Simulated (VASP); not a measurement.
# TeIrSe in VASP: a series of runs

Runs on TeIrSe. Level: PBE+D3(BJ). Tasks: single point.

All numbers are computed with VASP 6.6.1; they aren't measurements. Logs are shortened: lines on timing, memory, paths and dates and some standing lists are left out, and cuts for length are marked.

## 1. The slab as given

The cell holds a slab with vacuum, 3 atoms: a = 3.536 Å, b = 3.536 Å, c = 32.000 Å, α = 90.00°, β = 90.00°, γ = 120.00°.

The cell was built by a generator and needn't be a form met in nature.

## 2. Single point, PBE+D3(BJ)

File INCAR:

```
SYSTEM = TeIrSe
PREC = Accurate
ENCUT = 520
EDIFF = 1E-6
ISMEAR = 0
SIGMA = 0.1
LREAL = .FALSE.
LASPH = .TRUE.
NELM = 100
ALGO = Fast
ISIF = 2
LWAVE = .FALSE.
LCHARG = .TRUE.
LDIPOL = .TRUE.
IDIPOL = 3
DIPOL = 0.5 0.5 0.500
GGA = PE
IVDW = 12
LELF = .TRUE.
LVHAR = .TRUE.
LVACPOTAV = .TRUE.
NBANDS = 18
```

File KPOINTS:

```
regular mesh
0
G
  15 15 1
  0 0 0
```

File POSCAR:

```
TeIrSe
1.0
    3.5357750466      0.0000000000      0.0000000000
   -1.7678875233      3.0620710124      0.0000000000
    0.0000000000      0.0000000000     32.0000000000
Ir Se Te
1 1 1
Direct
    0.0000000000      0.0000000000      0.5058701864
    0.3333333333      0.6666666667      0.5476183169
    0.3333333333      0.6666666667      0.4465114966
```

Potentials or basis: VASP PAW PBE potentials, release 64 (Ir, Se, Te).

Launch:

```bash
> cat potpaw_PBE.64/Ir/POTCAR potpaw_PBE.64/Se/POTCAR potpaw_PBE.64/Te/POTCAR > POTCAR
> mpirun -np 1 vasp_std > vasp.out
```

OUTCAR:

```text
SYSTEM = TeIrSe
   PREC = Accurate
   ENCUT = 520
   EDIFF = 1E-6
   ISMEAR = 0
   LREAL = .FALSE.
   LASPH = .TRUE.
   NELM = 100
   ISIF = 2
   GGA = PE
   IVDW = 12
 IVDW          = 12

 ion  position               nearest neighbor table
   1  0.000  0.000  0.506-   2 2.44   2 2.44   2 2.44   3 2.79   3 2.79   3 2.79
   2  0.333  0.667  0.548-   1 2.44   1 2.44   1 2.44   3 3.24
   3  0.333  0.667  0.447-   1 2.79   1 2.79   1 2.79   2 3.24

  LATTYP: Found a hexagonal cell.
 ALAT       =     3.5357750466
 C/A-ratio  =     9.0503495212

  Lattice vectors:

 A1 = (   3.5357750466,   0.0000000000,   0.0000000000)
 A2 = (  -1.7678875233,   3.0620710124,   0.0000000000)
 A3 = (   0.0000000000,   0.0000000000,  32.0000000000)

Analysis of symmetry for initial positions (statically):
=====================================================================
 Subroutine PRICEL returns:
 Original cell was already a primitive cell.

 Routine SETGRP: Setting up the symmetry group for a
 hexagonal supercell.

 Subroutine GETGRP returns: Found  6 space group operations
 (whereof  6 operations were pure point group operations)
 out of a pool of 24 trial point group operations.

The static configuration has the point symmetry C_3v.

Analysis of symmetry for dynamics (positions and initial velocities):
=====================================================================
 Subroutine PRICEL returns:
 Original cell was already a primitive cell.

 Routine SETGRP: Setting up the symmetry group for a
 hexagonal supercell.

 Subroutine GETGRP returns: Found  6 space group operations
 (whereof  6 operations were pure point group operations)
 out of a pool of 24 trial point group operations.

The dynamic configuration has the point symmetry C_3v.

 Subroutine INISYM returns: Found  6 space group operations
 (whereof  6 operations are pure point group operations),
 and found     1 'primitive' translations

----------------------------------------------------------------------------------------

                                     Primitive cell

  volume of cell :     346.4574

  direct lattice vectors                    reciprocal lattice vectors
     3.535775047  0.000000000  0.000000000     0.282823423  0.163288179  0.000000000
[... 91 lines left out ...]
   NSW    =      0    number of steps for IOM
   IBRION =     -1    ionic relax: 0-MD 1-quasi-New 2-CG
   NFREE  =      0    steps in history (QN), initial steepest desc. (CG)
   ISIF   =      2    stress and relaxation
   ISYM   =      2    0-nonsym 1-usesym 2-fastsym
   POTIM  = 0.5000    time-step for ionic-motion
   TEBEG  =    0.0;   TEEND  =   0.0 temperature during run
   PSTRESS=    0.0 pullay stress
   NELECT =      21.0000    total number of electrons
   NUPDOWN=      -1.0000    fix difference up-down
   EMIN   =  10.00;   EMAX   =-10.00  energy-range for DOS
   EFERMI =   0.00;   METHOD = LEGACY
   ISMEAR =     0;   SIGMA  =   0.10  broadening in eV -4-tet -1-fermi 0-gaus
   EFERMI_NEDOS =   21; number of points for ismear=-14 and -15
   IALGO  =     68    algorithm
   IMIX   =      4    mixing-type and parameters
     AMIX     =   0.40;   BMIX     =  1.00
     AMIX_MAG =   1.60;   BMIX_MAG =  1.00
  volume/ion in A,a.u.               =     115.49       779.34
  Fermi-wavevector in a.u.,A,eV,Ry     =   0.643079  1.215244  5.626706  0.413551
  Thomas-Fermi vector in A             =   1.709961
   LORBIT       =      0    0 simple, 1 ext, 2 COOP (PROOUT), +10 PAW based schemes
   GGA     = PE    functional components
   LHFCALC =     F    Hartree Fock is set to
   AEXX    =    0.0000 exact exchange contribution
   IVDW    =    12    specifies the selected vdW correction
   LEPSILON=     F    determine dielectric tensor
   LRPA    =     F    only Hartree local field effects (RPA)
 non-spin polarized calculation
 RMM-DIIS sequential band-by-band and
 Gauss-broadening in eV      SIGMA  =   0.10
  energy-cutoff  :      520.00
  volume of cell :      346.46
 maximum number of plane-waves:      9455
 NGX is ok and might be reduce to    28
   NGX = 13   NGY = 13   NGZ =119

 dipolmoment           0.000000      0.000000      0.001201 electrons x Angstroem

 number of electron      21.0000000 magnetization

 dipolmoment           0.000000      0.000000     -0.006793 electrons x Angstroem

 Free energy of the ion-electron system (eV)
  ---------------------------------------------------
  ext. energy  EPLUGINS =         0.00000000
  ---------------------------------------------------
  free energy    TOTEN  =       -15.36251564 eV

  energy without entropy =      -15.35373141  energy(sigma->0) =      -15.35812352

 E-fermi :  -2.0941     XC(G=0):  -2.4718

 val. band max:       -2.1257253237   @ k =   0.2000   0.0000   0.0000
 cond. band min:      -2.0770864746   @ k =   0.2667   0.0667   0.0000
 fundamental gap:      0.0486388491
 Fermi energy:        -2.0941206115

 k-point     1 :       0.0000    0.0000    0.0000
  band No.  band energies     occupation
      1     -17.2008      2.00000
      2     -14.8831      2.00000
      3      -8.5732      2.00000
      4      -6.7964      2.00000
      5      -6.7964      2.00000
      6      -5.2355      2.00000
[... 481 lines left out ...]
      5      -6.9645      2.00000
      6      -6.5025      2.00000
[... 10 lines left out ...]
     17       5.0845      0.00000
     18       5.8887      0.00000

 [... further k-points ...]

------------------------ aborting loop because EDIFF is reached ----------------------------------------

 Edisp (eV)   -1.03479

 E8    (eV) :    -0.4900

  FORCE on cell =-STRESS in cart. coord.  units (eV):
  Direction    XX          YY          ZZ          XY          YZ          ZX
  --------------------------------------------------------------------------------------
  -------------------------------------------------------------------------------------
  Total       0.08419     0.08419     0.05361     0.00000    -0.00000     0.00000
  in kB       0.38934     0.38934     0.24793     0.00000    -0.00000     0.00000
  external pressure =        0.34 kB  Pullay stress =        0.00 kB

 VOLUME and BASIS-vectors are now :
 -----------------------------------------------------------------------------
  energy-cutoff  :      520.00
  volume of cell :      346.46
      direct lattice vectors                 reciprocal lattice vectors
     3.535775047  0.000000000  0.000000000     0.282823423  0.163288179  0.000000000
    -1.767887523  3.062071012  0.000000000     0.000000000  0.326576358  0.000000000
     0.000000000  0.000000000 32.000000000     0.000000000  0.000000000  0.031250000

 POSITION                                       TOTAL-FORCE (eV/Angst)
 -----------------------------------------------------------------------------------
      0.00000      0.00000     16.18785        -0.000000      0.000000     -0.043654
     -0.00000      2.04138     17.52379         0.000000     -0.000000      0.045800
     -0.00000      2.04138     14.28837         0.000000     -0.000000     -0.002146
 -----------------------------------------------------------------------------------
    total drift:                                0.000000     -0.000000     -0.000272

  FREE ENERGIE OF THE ION-ELECTRON SYSTEM (eV)
  ---------------------------------------------------
  free  energy   TOTEN  =       -16.3973035362 eV

  energy  without entropy=      -16.3885193059  energy(sigma->0) =      -16.39291142

 vacuum level on the upper side and lower side of the slab         2.162         2.275
```

It took 3.5 min on 1 thread of Intel Xeon 6975P-C (Granite Rapids), shared host; peak memory 0.58 GiB.

Results:

```
Free energy                     : -16.3973 eV
Largest force                   : 0.046 eV/Å
Band gap on the k mesh          : none (metal or under the smearing width)
Dispersion energy per atom      : -0.345 eV
Work function of the upper face : 4.26 eV
Work function of the lower face : 4.37 eV
```

Forces on the atoms (eV/Å):
```
Ir   0.000  0.000 -0.044
Se   0.000  0.000  0.046
Te   0.000  0.000 -0.002
```

Levels at points of the mesh, in eV from the Fermi level:
| k point | band 8 | band 9 | band 10 | band 11 | band 12 | band 13 | band 14 | band 15 |
| --- | --- | --- | --- | --- | --- | --- | --- | --- |
| (0.00, 0.00, 0.00) | -3.09 | -1.14 | 1.50 | 1.50 | 2.01 | 2.01 | 3.06 | 3.92 |

The run has no spin-orbit coupling, so splittings on Ir, Te are missing.

## 3. Single point, PBE+D3(BJ)

This run uses another cell than the first one, of 116.45 Å³/atom, 1.008 times its volume.

File INCAR:

```
PREC = Accurate ; ENCUT = 520
EDIFF = 1E-7 ; ISMEAR = 0
SIGMA = 0.1 ; LREAL = False
LASPH = True ; NELM = 100
ALGO = Fast ; ISIF = 2
LWAVE = False ; LCHARG = False
LDIPOL = True ; IDIPOL = 3
DIPOL = 0.5 0.5 0.500 ; GGA = PE
IVDW = 12 ; NBANDS = 18
```

File KPOINTS:

```
Automatic mesh
0
Gamma
  15 15 1
```

File POSCAR:

```
TeIrSe
1.0
    3.5505095493      0.0000000000      0.0000000000
   -1.7752547746      3.0748314661      0.0000000000
    0.0000000000      0.0000000000     32.0000000000
Ir Se Te
1 1 1
Direct
    0.0000000000      0.0000000000      0.5053087287
    0.3333333333      0.6666666667      0.5473548930
    0.3333333333      0.6666666667      0.4473363782
```

Potentials or basis: VASP PAW PBE potentials, release 64 (Ir, Se, Te).

Launch:

```bash
> cat potpaw_PBE.64/Ir/POTCAR potpaw_PBE.64/Se/POTCAR potpaw_PBE.64/Te/POTCAR > POTCAR
> mpirun -np 1 vasp_std > vasp.out
```

OUTCAR:

```text
PREC = Accurate
   ENCUT = 520
   EDIFF = 1E-7
   ISMEAR = 0
   LREAL = False
   LASPH = True
   NELM = 100
   ISIF = 2
   GGA = PE
   IVDW = 12
 IVDW          = 12

 ion  position               nearest neighbor table
   1  0.000  0.000  0.505-   2 2.45   2 2.45   2 2.45   3 2.76   3 2.76   3 2.76
   2  0.333  0.667  0.547-   1 2.45   1 2.45   1 2.45   3 3.20
   3  0.333  0.667  0.447-   1 2.76   1 2.76   1 2.76   2 3.20

  LATTYP: Found a hexagonal cell.
 ALAT       =     3.5505095493
 C/A-ratio  =     9.0127908560

  Lattice vectors:

 A1 = (   3.5505095493,   0.0000000000,   0.0000000000)
 A2 = (  -1.7752547746,   3.0748314661,   0.0000000000)
 A3 = (   0.0000000000,   0.0000000000,  32.0000000000)

Analysis of symmetry for initial positions (statically):
=====================================================================
 Subroutine PRICEL returns:
 Original cell was already a primitive cell.

 Routine SETGRP: Setting up the symmetry group for a
 hexagonal supercell.

 Subroutine GETGRP returns: Found  6 space group operations
 (whereof  6 operations were pure point group operations)
 out of a pool of 24 trial point group operations.

The static configuration has the point symmetry C_3v.

Analysis of symmetry for dynamics (positions and initial velocities):
=====================================================================
 Subroutine PRICEL returns:
 Original cell was already a primitive cell.

 Routine SETGRP: Setting up the symmetry group for a
 hexagonal supercell.

 Subroutine GETGRP returns: Found  6 space group operations
 (whereof  6 operations were pure point group operations)
 out of a pool of 24 trial point group operations.

The dynamic configuration has the point symmetry C_3v.

 Subroutine INISYM returns: Found  6 space group operations
 (whereof  6 operations are pure point group operations),
 and found     1 'primitive' translations

----------------------------------------------------------------------------------------

                                     Primitive cell

  volume of cell :     349.3510

  direct lattice vectors                    reciprocal lattice vectors
     3.550509549  0.000000000  0.000000000     0.281649714  0.162610538  0.000000000
    -1.775254775  3.074831466  0.000000000     0.000000000  0.325221077  0.000000000
     0.000000000  0.000000000 32.000000000     0.000000000  0.000000000  0.031250000

  length of vectors
     3.550509549  3.550509549 32.000000000     0.325221077  0.325221077  0.031250000

  position of ions in fractional coordinates (direct lattice)
     0.000000000  0.000000000  0.505308729
     0.333333333  0.666666667  0.547354893
     0.333333333  0.666666667  0.447336378

  ion indices of the primitive-cell ions
   primitive index   ion index
                 1           1
                 2           2
                 3           3

----------------------------------------------------------------------------------------

 KPOINTS: Automatic mesh

Automatic generation of k-mesh.
 Grid dimensions read from file:
 generate k-points for:   15   15    1

 Generating k-lattice:

  Cartesian coordinates                     Fractional coordinates (reciprocal lattice)
     0.018776648  0.010840703  0.000000000     0.066666667  0.000000000  0.000000000
     0.000000000  0.021681405  0.000000000     0.000000000  0.066666667  0.000000000
[... 42 lines left out ...]
   total plane-waves  NPLWV = 188160
   dimension x,y,z NGX =    28 NGY =   28 NGZ =  240
   dimension x,y,z NGXF=    56 NGYF=   56 NGZF=  480
   ions per type =               1   1   1
   NGX,Y,Z   is equivalent  to a cutoff of  13.11, 13.11, 12.47 a.u.
   NGXF,Y,Z  is equivalent  to a cutoff of  26.22, 26.22, 24.94 a.u.
 SYSTEM =  unknown system
   PREC   = accura    normal or accurate (medium, high low for compatibility)
   ISTART =      0    job   : 0-new  1-cont  2-samecut
   ICHARG =      2    charge: 1-file 2-atom 10-const
   ISPIN  =      1    spin polarized calculation?
   LNONCOLLINEAR =      F non collinear calculations
   LSORBIT =      F    spin-orbit coupling
   LASPH  =      T    aspherical Exc in radial PAW
   ENCUT  =  520.0 eV  38.22 Ry    6.18 a.u.   6.60  6.60 59.50*2*pi/ulx,y,z
   NELM   =    100;   NELMIN=  2; NELMDL= -5     # of ELM steps
   EDIFF  = 0.1E-06   stopping-criterion for ELM
   LREAL  =      F    real-space projection
   EDIFFG = 0.1E-05   stopping-criterion for IOM
   NSW    =      0    number of steps for IOM
   IBRION =     -1    ionic relax: 0-MD 1-quasi-New 2-CG
   NFREE  =      0    steps in history (QN), initial steepest desc. (CG)
   ISIF   =      2    stress and relaxation
   ISYM   =      2    0-nonsym 1-usesym 2-fastsym
   POTIM  = 0.5000    time-step for ionic-motion
   TEBEG  =    0.0;   TEEND  =   0.0 temperature during run
   PSTRESS=    0.0 pullay stress
   NELECT =      21.0000    total number of electrons
   NUPDOWN=      -1.0000    fix difference up-down
   EMIN   =  10.00;   EMAX   =-10.00  energy-range for DOS
   EFERMI =   0.00;   METHOD = LEGACY
   ISMEAR =     0;   SIGMA  =   0.10  broadening in eV -4-tet -1-fermi 0-gaus
   EFERMI_NEDOS =   21; number of points for ismear=-14 and -15
   IALGO  =     68    algorithm
   IMIX   =      4    mixing-type and parameters
     AMIX     =   0.40;   BMIX     =  1.00
     AMIX_MAG =   1.60;   BMIX_MAG =  1.00
  volume/ion in A,a.u.               =     116.45       785.85
  Fermi-wavevector in a.u.,A,eV,Ry     =   0.641299  1.211879  5.595593  0.411264
  Thomas-Fermi vector in A             =   1.707592
   LORBIT       =      0    0 simple, 1 ext, 2 COOP (PROOUT), +10 PAW based schemes
   GGA     = PE    functional components
   LHFCALC =     F    Hartree Fock is set to
   AEXX    =    0.0000 exact exchange contribution
   IVDW    =    12    specifies the selected vdW correction
   LEPSILON=     F    determine dielectric tensor
   LRPA    =     F    only Hartree local field effects (RPA)
 non-spin polarized calculation
 RMM-DIIS sequential band-by-band and
 Gauss-broadening in eV      SIGMA  =   0.10
  energy-cutoff  :      520.00
  volume of cell :      349.35
 maximum number of plane-waves:      9511
 NGX is ok and might be reduce to    28
   NGX = 13   NGY = 13   NGZ =119

 dipolmoment           0.000000      0.000000      0.000185 electrons x Angstroem

 number of electron      20.9999999 magnetization

 dipolmoment           0.000000      0.000000     -0.004990 electrons x Angstroem

 Free energy of the ion-electron system (eV)
  ---------------------------------------------------
  ext. energy  EPLUGINS =         0.00000000
  ---------------------------------------------------
  free energy    TOTEN  =       -15.36535928 eV

  energy without entropy =      -15.35722229  energy(sigma->0) =      -15.36129078

 E-fermi :  -2.1170     XC(G=0):  -2.4384

 val. band max:       -2.1260813333   @ k =   0.2667   0.0667   0.0000
 cond. band min:      -2.1016586219   @ k =   0.2000   0.0000   0.0000
 fundamental gap:      0.0244227113
 Fermi energy:        -2.1170235631

 k-point     1 :       0.0000    0.0000    0.0000
  band No.  band energies     occupation
      1     -17.1830      2.00000
      2     -14.9023      2.00000
      3      -8.5690      2.00000
      4      -6.7790      2.00000
      5      -6.7790      2.00000
      6      -5.3184      2.00000
[... 481 lines left out ...]
      5      -6.9905      2.00000
      6      -6.4846      2.00000
[... 10 lines left out ...]
     17       5.0497      0.00000
     18       5.8451      0.00000

 [... further k-points ...]

------------------------ aborting loop because EDIFF is reached ----------------------------------------

 vacuum level on the upper side and lower side of the slab       (xc-potential included)        -0.047         0.034

 Edisp (eV)   -1.03036

 E8    (eV) :    -0.4881

  FORCE on cell =-STRESS in cart. coord.  units (eV):
  Direction    XX          YY          ZZ          XY          YZ          ZX
  --------------------------------------------------------------------------------------
  -------------------------------------------------------------------------------------
  Total       0.05757     0.05757     0.15815     0.00000    -0.00000    -0.00000
  in kB       0.26403     0.26403     0.72532     0.00000    -0.00000    -0.00000
  external pressure =        0.42 kB  Pullay stress =        0.00 kB

 VOLUME and BASIS-vectors are now :
 -----------------------------------------------------------------------------
  energy-cutoff  :      520.00
  volume of cell :      349.35
      direct lattice vectors                 reciprocal lattice vectors
     3.550509549  0.000000000  0.000000000     0.281649714  0.162610538  0.000000000
    -1.775254775  3.074831466  0.000000000     0.000000000  0.325221077  0.000000000
     0.000000000  0.000000000 32.000000000     0.000000000  0.000000000  0.031250000

 POSITION                                       TOTAL-FORCE (eV/Angst)
 -----------------------------------------------------------------------------------
      0.00000      0.00000     16.16988        -0.000000     -0.000000      0.124860
     -0.00000      2.04989     17.51536         0.000000      0.000000     -0.019627
     -0.00000      2.04989     14.31476         0.000000     -0.000000     -0.105233
 -----------------------------------------------------------------------------------
    total drift:                                0.000000     -0.000000     -0.000240

  FREE ENERGIE OF THE ION-ELECTRON SYSTEM (eV)
  ---------------------------------------------------
  free  energy   TOTEN  =       -16.3957167212 eV

  energy  without entropy=      -16.3875797334  energy(sigma->0) =      -16.39164823

 vacuum level on the upper side and lower side of the slab         2.153         2.236
```

OSZICAR:

```text
N       E                     dE             d eps       ncg     rms          rms(c)
DAV:   1     0.159453205814E+03    0.15945E+03   -0.60833E+03   972   0.787E+02
DAV:   2     0.171044529707E+01   -0.15774E+03   -0.14493E+03  1452   0.177E+02
DAV:   3    -0.153557424236E+02   -0.17066E+02   -0.16857E+02  1256   0.636E+01
DAV:   4    -0.157326864405E+02   -0.37694E+00   -0.37606E+00  1274   0.122E+01
[... 18 lines left out ...]
RMM:  23    -0.153653586406E+02   -0.10910E-05   -0.33639E-08   899   0.944E-04    0.292E-04
RMM:  24    -0.153653588304E+02   -0.18974E-06   -0.92359E-09   785   0.639E-04    0.183E-04
RMM:  25    -0.153653590702E+02   -0.23982E-06   -0.25745E-09   607   0.333E-04    0.579E-05
RMM:  26    -0.153653591776E+02   -0.10744E-06   -0.14105E-09   576   0.309E-04    0.395E-05
RMM:  27    -0.153653592774E+02   -0.99735E-07   -0.10184E-09   576   0.296E-04
   1 F= -.16395717E+02 E0= -.16391648E+02  d E =-.813699E-02
```

Run time: 4.4 min. Hardware: 1 thread of Intel Xeon 6975P-C (Granite Rapids), shared host; peak memory 0.6 GiB.

What came out:

```yaml
Free_energy: -16.3957 eV
Largest_force: 0.125 eV/Å
Band_gap_on_the_k_mesh: none (metal or under the smearing width)
Dispersion_energy_per_atom: -0.343 eV
```

Forces in eV/Å, atoms in the order of the input:
```
Ir   0.000  0.000  0.125
Se   0.000  0.000 -0.020
Te   0.000  0.000 -0.105
```

Levels at points of the mesh, in eV from the Fermi level:
```tsv
k point	band 8	band 9	band 10	band 11	band 12	band 13	band 14	band 15
(0.00, 0.00, 0.00)	-2.97	-1.18	1.43	1.43	1.98	1.98	3.08	3.94
```
